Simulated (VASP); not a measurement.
## XPS shifts in Mg3W7

Which atoms of Mg3W7 bind their core electrons more tightly, and does the hole change the order?

Method: PBE; plane waves and PAW (Mg, W), in the first sound run; inputs show where later runs differ, in VASP 6.6.1.

## Step 1: The structure

The cell holds 20 atoms: 6 Mg and 14 W. Cell: a = 6.340 Å, b = 6.340 Å, c = 20.340 Å, α = 90.0°, β = 90.0°, γ = 90.0°. It derives from W. Mg replaces host atoms (three quarters in the top layer, both faces). Regions: layer 1, 4 atoms (1 W and 3 Mg); layer 2, 4 atoms (4 W); layer 3, 4 atoms (4 W); other layers, 8 atoms (5 W and 3 Mg). Vacuum lies along c.

## Step 2: Relaxation

The free atoms are relaxed first inside the given cell, which is kept (ISIF = 0), since core levels depend on the positions.

The input, INCAR:

```
SYSTEM = Mg3W7
PREC = Normal
ENCUT = 330
EDIFF = 1E-05
NELM = 100
ISMEAR = 0
SIGMA = 0.1
LREAL = Auto
ALGO = Fast
GGA = PE
NBANDS = 68
LASPH = .TRUE.
LWAVE = .FALSE.
LCHARG = .FALSE.
NCORE = 8
IBRION = 2
NSW = 50
ISIF = 0
EDIFFG = -0.05
```

The input, POSCAR:

```
Mg3W7
1.0
    6.3400000000      0.0000000000      0.0000000000
    0.0000000000      6.3400000000      0.0000000000
    0.0000000000      0.0000000000     20.3400000000
Mg W
6 14
Selective dynamics
Direct
    0.0000000000      0.0000000000      0.6558505410  T T T
    0.5000000000      0.0000000000      0.6558505410  T T T
    0.0000000000      0.5000000000      0.6558505410  T T T
    0.0000000000      0.0000000000      0.3441494590  T T T
    0.5000000000      0.0000000000      0.3441494590  T T T
    0.0000000000      0.5000000000      0.3441494590  T T T
    0.5000000000      0.5000000000      0.6558505410  T T T
    0.2500000000      0.2500000000      0.5779252700  T T T
    0.7500000000      0.2500000000      0.5779252700  T T T
    0.2500000000      0.7500000000      0.5779252700  T T T
    0.7500000000      0.7500000000      0.5779252700  T T T
    0.0000000000      0.0000000000      0.5000000000  F F F
    0.5000000000      0.0000000000      0.5000000000  F F F
    0.0000000000      0.5000000000      0.5000000000  F F F
    0.5000000000      0.5000000000      0.5000000000  F F F
    0.2500000000      0.2500000000      0.4220747300  T T T
    0.7500000000      0.2500000000      0.4220747300  T T T
    0.2500000000      0.7500000000      0.4220747300  T T T
    0.7500000000      0.7500000000      0.4220747300  T T T
    0.5000000000      0.5000000000      0.3441494590  T T T
```

The input, KPOINTS:

```
Automatic mesh
0
Gamma
3 3 1
0 0 0
```

PAW data sets: Mg and W (PBE family, release 64).

Command:

```bash
> mpirun -np 8 vasp_std
```

The log of the run:

```text
[banner, memory and clock lines left out]
running    8 mpi-ranks, on    1 nodes
 distrk:  each k-point on    8 cores,    1 groups
 distr:  one band on    8 cores,    1 groups

 POSCAR found type information on POSCAR MgW
 POSCAR found :  2 types and      20 ions
|                                                                             |
|           W    W    AA    RRRRR   N    N  II  N    N   GGGG   !!!           |
|           W    W   A  A   R    R  NN   N  II  NN   N  G    G  !!!           |
|           W    W  A    A  R    R  N N  N  II  N N  N  G       !!!           |
|           W WW W  AAAAAA  RRRRR   N  N N  II  N  N N  G  GGG   !            |
|           WW  WW  A    A  R   R   N   NN  II  N   NN  G    G                |
|           W    W  A    A  R    R  N    N  II  N    N   GGGG   !!!           |
|                                                                             |
|     For optimal performance we recommend to set                             |
|       NCORE = 2 up to number-of-cores-per-socket                            |
|     NCORE specifies how many cores store one orbital (NPAR=cpu/NCORE).      |
|     This setting can greatly improve the performance of VASP for DFT.       |
|     The default, NCORE=1 might be grossly inefficient on modern             |
|     multi-core architectures or massively parallel machines. Do your        |
|     Unfortunately you need to use the default for GW and RPA                |
|     calculations (for HF NCORE is supported but not extensively tested      |
|     yet).                                                                   |
|                                                                             |

 LDA part: xc-table for (Slater+PW92), standard interpolation
 POSCAR, INCAR and KPOINTS ok, starting setup
 FFT: planning ... GRIDC
 FFT: planning ... GRID_SOFT
 FFT: planning ... GRID
 WAVECAR not read
 entering main loop
       N       E                     dE             d eps       ncg     rms          rms(c)
DAV:   1     0.351994490625E+03    0.35199E+03   -0.25935E+04   408   0.761E+02
DAV:   2    -0.129433834863E+03   -0.48143E+03   -0.43560E+03   576   0.183E+02
DAV:   3    -0.189869595059E+03   -0.60436E+02   -0.57708E+02   496   0.646E+01
DAV:   4    -0.194073150206E+03   -0.42036E+01   -0.41302E+01   640   0.165E+01
DAV:   5    -0.194231955423E+03   -0.15881E+00   -0.15830E+00   664   0.320E+00    0.691E+01
RMM:   6    -0.186489859190E+03    0.77421E+01   -0.51444E+01   446   0.147E+01    0.328E+01
RMM:   7    -0.196930532594E+03   -0.10441E+02   -0.53460E+01   444   0.162E+01    0.201E+01
RMM:   8    -0.178024236843E+03    0.18906E+02   -0.16541E+01   414   0.131E+01    0.699E+00
RMM:   9    -0.178349421099E+03   -0.32518E+00   -0.72905E+00   477   0.534E+00    0.408E+00
RMM:  10    -0.178425146053E+03   -0.75725E-01   -0.92915E-01   516   0.213E+00    0.406E+00
RMM:  11    -0.178494723353E+03   -0.69577E-01   -0.24618E-01   455   0.115E+00    0.339E+00
RMM:  12    -0.178462557830E+03    0.32166E-01   -0.92909E-02   442   0.775E-01    0.175E+00
RMM:  13    -0.178415511536E+03    0.47046E-01   -0.67380E-02   429   0.620E-01    0.124E+00
RMM:  14    -0.178394965092E+03    0.20546E-01   -0.48765E-02   519   0.390E-01    0.989E-01
RMM:  15    -0.178381435939E+03    0.13529E-01   -0.41965E-02   508   0.319E-01    0.493E-01
RMM:  16    -0.178380733012E+03    0.70293E-03   -0.85347E-03   527   0.167E-01    0.238E-01
RMM:  17    -0.178381741833E+03   -0.10088E-02   -0.12403E-02   501   0.177E-01    0.186E-01
RMM:  18    -0.178380994146E+03    0.74769E-03   -0.15029E-03   445   0.986E-02    0.179E-01
RMM:  19    -0.178380328314E+03    0.66583E-03   -0.98564E-04   439   0.671E-02    0.775E-02
RMM:  20    -0.178380196789E+03    0.13152E-03   -0.93368E-04   471   0.517E-02    0.464E-02
RMM:  21    -0.178380513649E+03   -0.31686E-03   -0.50561E-04   493   0.364E-02    0.600E-02
RMM:  22    -0.178380595131E+03   -0.81482E-04   -0.69516E-05   353   0.219E-02    0.449E-02
RMM:  23    -0.178380671337E+03   -0.76206E-04   -0.92430E-05   365   0.162E-02    0.263E-02
RMM:  24    -0.178380911163E+03   -0.23983E-03   -0.29141E-04   490   0.270E-02    0.354E-02
RMM:  25    -0.178380979437E+03   -0.68275E-04   -0.15555E-05   265   0.114E-02    0.247E-02
RMM:  26    -0.178381008345E+03   -0.28907E-04   -0.14804E-05   273   0.785E-03    0.127E-02
RMM:  27    -0.178381029139E+03   -0.20794E-04   -0.18101E-05   285   0.767E-03    0.424E-03
RMM:  28    -0.178381035525E+03   -0.63862E-05   -0.74485E-06   242   0.552E-03
   1 F= -.17838104E+03 E0= -.17834167E+03  d E =-.178381E+03
 curvature:   0.00 expect dE= 0.000E+00 dE for cont linesearch  0.000E+00
 trial: gam= 0.00000 g(F)=  0.216E+01 g(S)=  0.000E+00 ort = 0.000E+00 (trialstep = 0.100E+01)
 search vector abs. value=  0.216E+01
 bond charge predicted
       N       E                     dE             d eps       ncg     rms          rms(c)
DAV:   1    -0.179636751979E+03   -0.12557E+01   -0.22620E+02   408   0.415E+01    0.499E+00
RMM:   2    -0.179784116843E+03   -0.14736E+00   -0.31968E+00   412   0.591E+00    0.369E+00
RMM:   3    -0.179785491289E+03   -0.13744E-02   -0.53271E-01   448   0.241E+00    0.274E+00
RMM:   4    -0.179795840205E+03   -0.10349E-01   -0.27992E-01   453   0.125E+00    0.116E+00
RMM:   5    -0.179783114882E+03    0.12725E-01   -0.92661E-02   434   0.851E-01    0.573E-01
RMM:   6    -0.179779771540E+03    0.33433E-02   -0.31477E-02   479   0.476E-01    0.188E-01
RMM:   7    -0.179779554792E+03    0.21675E-03   -0.75466E-03   473   0.210E-01    0.110E-01
RMM:   8    -0.179779764887E+03   -0.21010E-03   -0.19130E-03   543   0.906E-02    0.593E-02
RMM:   9    -0.179779829681E+03   -0.64793E-04   -0.32198E-04   497   0.365E-02    0.300E-02
RMM:  10    -0.179779866785E+03   -0.37105E-04   -0.79508E-05   359   0.174E-02    0.108E-02
RMM:  11    -0.179779881083E+03   -0.14298E-04   -0.16833E-05   271   0.988E-03    0.692E-03
RMM:  12    -0.179779894523E+03   -0.13440E-04   -0.92829E-06   266   0.733E-03    0.297E-03
RMM:  13    -0.179779902774E+03   -0.82503E-05   -0.55559E-06   260   0.552E-03
   2 F= -.17977990E+03 E0= -.17975100E+03  d E =-.139887E+01
[...]
3 F= -.17986688E+03 E0= -.17983958E+03  d E =-.148584E+01
[...]
4 F= -.18004296E+03 E0= -.18001672E+03  d E =-.176083E+00
[...]
5 F= -.18008389E+03 E0= -.18005839E+03  d E =-.217014E+00
[...]
6 F= -.18012511E+03 E0= -.18010192E+03  d E =-.412212E-01
[...]
7 F= -.18012877E+03 E0= -.18010587E+03  d E =-.448849E-01
[...]
8 F= -.18015125E+03 E0= -.18012804E+03  d E =-.224754E-01
 trial-energy change:   -0.022475  1 .order   -0.022523   -0.032014   -0.013031
 step:   2.2299(harm=  2.2299)  dis= 0.04295  next Energy=  -180.155770 (dE=-0.270E-01)
 bond charge predicted
       N       E                     dE             d eps       ncg     rms          rms(c)
DAV:   1    -0.180156429056E+03   -0.51797E-02   -0.78438E-01   408   0.247E+00    0.312E-01
RMM:   2    -0.180156612496E+03   -0.18344E-03   -0.95973E-03   413   0.351E-01    0.303E-01
RMM:   3    -0.180156178422E+03    0.43407E-03   -0.23876E-03   455   0.153E-01    0.178E-01
RMM:   4    -0.180156210246E+03   -0.31824E-04   -0.10470E-03   440   0.908E-02    0.857E-02
RMM:   5    -0.180156163101E+03    0.47145E-04   -0.36496E-04   440   0.541E-02    0.272E-02
RMM:   6    -0.180156158152E+03    0.49490E-05   -0.17930E-04   470   0.288E-02    0.123E-02
RMM:   7    -0.180156160159E+03   -0.20063E-05   -0.27452E-05   295   0.143E-02
   9 F= -.18015616E+03 E0= -.18013272E+03  d E =-.273856E-01
 curvature:  -1.84 expect dE=-0.114E-02 dE for cont linesearch -0.239E-04
 trial: gam=-0.01732 g(F)=  0.618E-03 g(S)=  0.000E+00 ort = 0.721E-03 (trialstep = 0.150E+01)
 search vector abs. value=  0.605E-03
 reached required accuracy - stopping structural energy minimisation
```

The job ended after 87 s (8 MPI ranks of AMD EPYC 7R13 (Zen 3), shared host; peak memory 0.89 GiB).

Lines that name or quote the potential files are left out of all logs, and their timing lines are given in words.

From OUTCAR (step 2):

```text
ion  position               nearest neighbor table
   1  0.000  0.000  0.656-   8 2.75   9 2.75  10 2.75  11 2.75   2 3.17   3 3.17   3 3.17   2 3.17
                            12 3.17
   2  0.500  0.000  0.656-   8 2.75   9 2.75  10 2.75  11 2.75   1 3.17   7 3.17   7 3.17   1 3.17
                            13 3.17
   3  0.000  0.500  0.656-   8 2.75   9 2.75  10 2.75  11 2.75   1 3.17   7 3.17   1 3.17   7 3.17
                            14 3.17
   4  0.000  0.000  0.344-  16 2.75  17 2.75  18 2.75  19 2.75   5 3.17   6 3.17   6 3.17   5 3.17
                            12 3.17
   5  0.500  0.000  0.344-  16 2.75  17 2.75  18 2.75  19 2.75   4 3.17  20 3.17  20 3.17   4 3.17
                            13 3.17
   6  0.000  0.500  0.344-  16 2.75  17 2.75  18 2.75  19 2.75   4 3.17  20 3.17   4 3.17  20 3.17
                            14 3.17
   7  0.500  0.500  0.656-   8 2.75   9 2.75  10 2.75  11 2.75   2 3.17   3 3.17   2 3.17   3 3.17
                            15 3.17
   8  0.250  0.250  0.578-  12 2.75  13 2.75  14 2.75  15 2.75   1 2.75   2 2.75   3 2.75   7 2.75
                            16 3.17  10 3.17   9 3.17  10 3.17   9 3.17
   9  0.750  0.250  0.578-  12 2.75  13 2.75  14 2.75  15 2.75   1 2.75   2 2.75   3 2.75   7 2.75
                            17 3.17  11 3.17   8 3.17  11 3.17   8 3.17
  10  0.250  0.750  0.578-  12 2.75  13 2.75  14 2.75  15 2.75   1 2.75   2 2.75   3 2.75   7 2.75
                            18 3.17  11 3.17   8 3.17   8 3.17  11 3.17
  11  0.750  0.750  0.578-  12 2.75  13 2.75  14 2.75  15 2.75   1 2.75   2 2.75   3 2.75   7 2.75
                            19 3.17  10 3.17   9 3.17   9 3.17  10 3.17
  12  0.000  0.000  0.500-   8 2.75   9 2.75  10 2.75  11 2.75  16 2.75  17 2.75  18 2.75  19 2.75
                            13 3.17  14 3.17  14 3.17  13 3.17   1 3.17   4 3.17
  13  0.500  0.000  0.500-   8 2.75   9 2.75  10 2.75  11 2.75  16 2.75  17 2.75  18 2.75  19 2.75
                            12 3.17  15 3.17  15 3.17  12 3.17   2 3.17   5 3.17
  14  0.000  0.500  0.500-   8 2.75   9 2.75  10 2.75  11 2.75  16 2.75  17 2.75  18 2.75  19 2.75
                            12 3.17  15 3.17  12 3.17  15 3.17   3 3.17   6 3.17
  15  0.500  0.500  0.500-   8 2.75   9 2.75  10 2.75  11 2.75  16 2.75  17 2.75  18 2.75  19 2.75
                            13 3.17  14 3.17  13 3.17  14 3.17   7 3.17  20 3.17
  16  0.250  0.250  0.422-  12 2.75  13 2.75  14 2.75  15 2.75   5 2.75   6 2.75   4 2.75  20 2.75
                             8 3.17  18 3.17  17 3.17  18 3.17  17 3.17
  17  0.750  0.250  0.422-  12 2.75  13 2.75  14 2.75  15 2.75   5 2.75   6 2.75   4 2.75  20 2.75
                             9 3.17  19 3.17  16 3.17  19 3.17  16 3.17
  18  0.250  0.750  0.422-  12 2.75  13 2.75  14 2.75  15 2.75   5 2.75   6 2.75   4 2.75  20 2.75
                            10 3.17  19 3.17  16 3.17  16 3.17  19 3.17
  19  0.750  0.750  0.422-  12 2.75  13 2.75  14 2.75  15 2.75   5 2.75   6 2.75   4 2.75  20 2.75
                            11 3.17  18 3.17  17 3.17  17 3.17  18 3.17
  20  0.500  0.500  0.344-  16 2.75  17 2.75  18 2.75  19 2.75   5 3.17   6 3.17   5 3.17   6 3.17
                            15 3.17

  LATTYP: Found a simple tetragonal cell.
 ALAT       =     6.3400000000
 C/A-ratio  =     3.2082018927

 Subroutine GETGRP returns: Found 16 space group operations
 (whereof 16 operations were pure point group operations)

The static configuration has the point symmetry D_4h.

 Found      3 irreducible k-points:

   k-points           NKPTS =      3   k-points in BZ     NKDIM =      3   number of bands    NBANDS=     68

   dimension x,y,z NGX =    28 NGY =   28 NGZ =   90
   dimension x,y,z NGXF=    56 NGYF=   56 NGZF=  180

   ENCUT  =  330.0 eV  24.25 Ry    4.92 a.u.   9.39  9.39 30.13*2*pi/ulx,y,z

   NELECT =      96.0000    total number of electrons

 k-points in reciprocal lattice and weights: Automatic mesh
   0.00000000  0.00000000  0.00000000       0.111
   0.33333333  0.00000000  0.00000000       0.444
   0.33333333  0.33333333  0.00000000       0.444

 average (electrostatic) potential at core
       1 -40.6854       2 -40.6340       3 -40.6340       4 -40.6854       5 -40.6340
       6 -40.6340       7 -44.7416       8 -44.7362       9 -44.7362      10 -44.7362
      11 -44.7362      12 -44.8195      13 -44.6578      14 -44.6578      15 -44.7835
      16 -44.7362      17 -44.7362      18 -44.7362      19 -44.7362      20 -44.7416

 E-fermi :   0.6991

 k-point     1 :       0.0000    0.0000    0.0000
  band No.  band energies     occupation
    ...
     40      -0.0889      2.00000
     41      -0.0889      2.00000
     42       0.2668      2.00000
     43       0.2668      2.00000
     44       0.6251      1.70462
     45       0.7505      0.46662
     46       0.7505      0.46662
     47       0.9070      0.00327
     48       0.9070      0.00327
     49       0.9562      0.00028
    ...

 k-point     2 :       0.3333    0.0000    0.0000
  band No.  band energies     occupation
    ...
     44       0.0766      2.00000
     45       0.1438      2.00000
     46       0.1761      2.00000
     47       0.2716      2.00000
     48       0.5918      1.87062
     49       0.9959      0.00003
     50       1.0121      0.00001
     51       1.0818      0.00000
     52       1.1831      0.00000
     53       1.3132      0.00000
    ...

 k-point     3 :       0.3333    0.3333    0.0000
  band No.  band energies     occupation
    ...
     45      -0.1899      2.00000
     46      -0.0443      2.00000
     47       0.2146      2.00000
     48       0.2423      2.00000
     49       0.6170      1.75434
     50       0.7930      0.18412
     51       0.8528      0.02972
     52       1.0856      0.00000
     53       1.1856      0.00000
     54       1.5948      0.00000
    ...

  energy-cutoff  :      330.00
  volume of cell :      817.58
      direct lattice vectors                 reciprocal lattice vectors
     6.340000000  0.000000000  0.000000000     0.157728707  0.000000000  0.000000000
     0.000000000  6.340000000  0.000000000     0.000000000  0.157728707  0.000000000
     0.000000000  0.000000000 20.340000000     0.000000000  0.000000000  0.049164208

 POSITION                                       TOTAL-FORCE (eV/Angst)
 -----------------------------------------------------------------------------------
      0.00000      0.00000     13.50117        -0.000000     -0.000000      0.035311
      3.17000      0.00000     13.55155        -0.000000     -0.000000     -0.000790
      0.00000      3.17000     13.55155        -0.000000     -0.000000     -0.000790
      0.00000      0.00000      6.83883        -0.000000     -0.000000     -0.035311
      3.17000      0.00000      6.78845        -0.000000     -0.000000      0.000790
      0.00000      3.17000      6.78845        -0.000000     -0.000000      0.000790
      3.17000      3.17000     13.08472        -0.000000     -0.000000     -0.028941
      1.59381      1.59381     11.72819         0.020742      0.020742     -0.014832
      4.74619      1.59381     11.72819        -0.020742      0.020742     -0.014832
      1.59381      4.74619     11.72819         0.020742     -0.020742     -0.014832
      4.74619      4.74619     11.72819        -0.020742     -0.020742     -0.014832
      0.00000      0.00000     10.17000        -0.000000     -0.000000      0.000000
      3.17000      0.00000     10.17000        -0.000000     -0.000000      0.000000
      0.00000      3.17000     10.17000        -0.000000     -0.000000      0.000000
      3.17000      3.17000     10.17000        -0.000000     -0.000000      0.000000
      1.59381      1.59381      8.61181         0.020742      0.020742      0.014832
      4.74619      1.59381      8.61181        -0.020742      0.020742      0.014832
      1.59381      4.74619      8.61181         0.020742     -0.020742      0.014832
      4.74619      4.74619      8.61181        -0.020742     -0.020742      0.014832
      3.17000      3.17000      7.25528        -0.000000     -0.000000      0.028941
 -----------------------------------------------------------------------------------
    total drift:                                0.000000      0.000000     -0.000000

  FREE ENERGIE OF THE ION-ELECTRON SYSTEM (eV)
  ---------------------------------------------------
  free  energy   TOTEN  =      -180.1561601585 eV

  energy  without entropy=     -180.1092742173  energy(sigma->0) =     -180.13271719

 reached required accuracy - stopping structural energy minimisation
```

CONTCAR:

```
Mg3W7
   1.00000000000000
     6.3399999999999999    0.0000000000000000    0.0000000000000000
     0.0000000000000000    6.3399999999999999    0.0000000000000000
     0.0000000000000000    0.0000000000000000   20.3399999999999999
  Mg              W
     6    14
Selective dynamics
Direct
     0.0000000000000000    0.0000000000000000    0.6637743915001046   T   T   T
     0.5000000000000000    0.0000000000000000    0.6662510941771621   T   T   T
     0.0000000000000000    0.5000000000000000    0.6662510941771621   T   T   T
     0.0000000000000000    0.0000000000000000    0.3362256084998952   T   T   T
     0.5000000000000000    0.0000000000000000    0.3337489058228378   T   T   T
     0.0000000000000000    0.5000000000000000    0.3337489058228378   T   T   T
     0.5000000000000000    0.5000000000000000    0.6432997248445842   T   T   T
     0.2513891472900074    0.2513891472900074    0.5766072295276603   T   T   T
     0.7486108527099927    0.2513891472900074    0.5766072295276603   T   T   T
     0.2513891472900074    0.7486108527099927    0.5766072295276603   T   T   T
     0.7486108527099927    0.7486108527099927    0.5766072295276603   T   T   T
     0.0000000000000000    0.0000000000000000    0.5000000000000000   F   F   F
     0.5000000000000000    0.0000000000000000    0.5000000000000000   F   F   F
     0.0000000000000000    0.5000000000000000    0.5000000000000000   F   F   F
     0.5000000000000000    0.5000000000000000    0.5000000000000000   F   F   F
     0.2513891472900074    0.2513891472900074    0.4233927704723395   T   T   T
     0.7486108527099927    0.2513891472900074    0.4233927704723395   T   T   T
     0.2513891472900074    0.7486108527099927    0.4233927704723395   T   T   T
     0.7486108527099927    0.7486108527099927    0.4233927704723395   T   T   T
     0.5000000000000000    0.5000000000000000    0.3567002751554159   T   T   T
```

The data set W keeps the semicore shell frozen, which is cheaper and a little less accurate. The run keeps the 16 symmetry operations of its start, so it cannot find a distortion of lower symmetry.

(Part 1 of 4 ends here.)

[Lines on the potential files, build, host, timing and source positions are cut from VASP's logs without a mark.]

[Logs are printed without paths, hosts, clocks, repeated set-up lines and the standing remarks that a program may print on its own settings, such as how far it seeks lower states.]

[Hosts, paths, dates, database ids (printed as entryN), source tags and the programs' standing remarks are cut or masked in the printed files.]
